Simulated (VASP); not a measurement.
All values below come from rev-vdW-DF2, VASP's PBE PAW potentials (set 64) (plane waves; VASP).

A VASP calculation is set up with these files.

**INCAR**
```
# general
SYSTEM   = EuO
PREC     = Accurate
ENCUT    = 520
LREAL    = .False.
LASPH    = .True.

# electronic loop
EDIFF    = 1E-7
NELM     = 100
ALGO     = Normal
LMAXMIX  = 6

# smearing
ISMEAR   = 0
SIGMA    = 0.05

# functional
GGA      = MK
LUSE_VDW = .True.
AGGAC    = 0.0
PARAM1   = 0.1234568
PARAM2   = 0.7114
ZAB_VDW  = -1.8867

# ions
ISIF     = 2

# output
LWAVE    = .False.
LCHARG   = .False.
```

**KPOINTS**
```
Automatic mesh
0
Gamma
9 9 9
0 0 0
```

### POSCAR
```
EuO
3.4913140
  0.0000000000   0.7071068480   0.7071068480
  0.7071068480   0.0000000000   0.7071068480
  0.7071068480   0.7071068480   0.0000000000
Eu O
1 1
Cartesian
  0.0000000000   0.0000000000   0.0000000000
  0.7071068480   0.7071068480   0.7071068480
```

POTCAR, in this order: Eu_2 O (PBE.64 set). Program: vasp_std.

The run wrote:

OSZICAR:
```
       N       E                     dE             d eps       ncg     rms          rms(c)
DAV:   1     0.943400265066E+02    0.94340E+02   -0.64163E+03   834   0.123E+03
DAV:   2    -0.371713023646E+01   -0.98057E+02   -0.91335E+02  1122   0.326E+02
DAV:   3    -0.118648807085E+02   -0.81478E+01   -0.80391E+01  1197   0.969E+01
DAV:   4    -0.119799177094E+02   -0.11504E+00   -0.11478E+00  1219   0.103E+01
DAV:   5    -0.119808103372E+02   -0.89263E-03   -0.89227E-03  1154   0.731E-01    0.174E+01
DAV:   6    -0.101024527792E+02    0.18784E+01   -0.13063E+01  1222   0.305E+01    0.175E+01
DAV:   7    -0.100043398661E+02    0.98113E-01   -0.53470E-01  1181   0.702E+00    0.105E+01
DAV:   8    -0.100043561803E+02   -0.16314E-04   -0.88062E-02  1166   0.387E+00    0.498E-01
DAV:   9    -0.100040714198E+02    0.28476E-03   -0.20338E-03  1002   0.443E-01    0.153E-01
DAV:  10    -0.100042667683E+02   -0.19535E-03   -0.56967E-04  1155   0.292E-01    0.876E-02
DAV:  11    -0.100042646861E+02    0.20822E-05   -0.37176E-05  1211   0.689E-02    0.273E-02
DAV:  12    -0.100042669406E+02   -0.22545E-05   -0.31635E-06   854   0.168E-02    0.125E-03
DAV:  13    -0.100042670244E+02   -0.83714E-07   -0.10529E-07   866   0.381E-03
   1 F= -.10004267E+02 E0= -.10004267E+02  d E =-.326239E-16
```

OUTCAR:
```
------------------------ aborting loop because EDIFF is reached ----------------------------------------
  FORCE on cell =-STRESS in cart. coord.  units (eV):
  Direction    XX          YY          ZZ          XY          YZ          ZX
  --------------------------------------------------------------------------------------
  Total       -0.0020673     -0.0020673     -0.0020673     -0.0000000      0.0000000      0.0000000
  in kB       -0.1100667     -0.1100667     -0.1100667     -0.0000000      0.0000000      0.0000000
  external PRESSURE =      -0.1100667 kB  Pullay stress =       0.0000000 kB
  volume of cell :       30.09
      direct lattice vectors                 reciprocal lattice vectors
     0.000000000  2.468732038  2.468732038    -0.202533119  0.202533119  0.202533119
     2.468732038  0.000000000  2.468732038     0.202533119 -0.202533119  0.202533119
     2.468732038  2.468732038  0.000000000     0.202533119  0.202533119 -0.202533119
  FREE ENERGIE OF THE ION-ELECTRON SYSTEM (eV)
  ---------------------------------------------------
  free  energy   TOTEN  =       -10.0042670244 eV

  energy  without entropy=      -10.0042670244  energy(sigma->0) =      -10.00426702
```
(Selected blocks of OUTCAR.)

The 4f electrons are frozen in the core of the lanthanide potential, so 4f levels, which can set the real gap, and their magnetism are missing.

The compound is EuO in the rock salt structure. It was relaxed first, which changed the volume by -11 %.
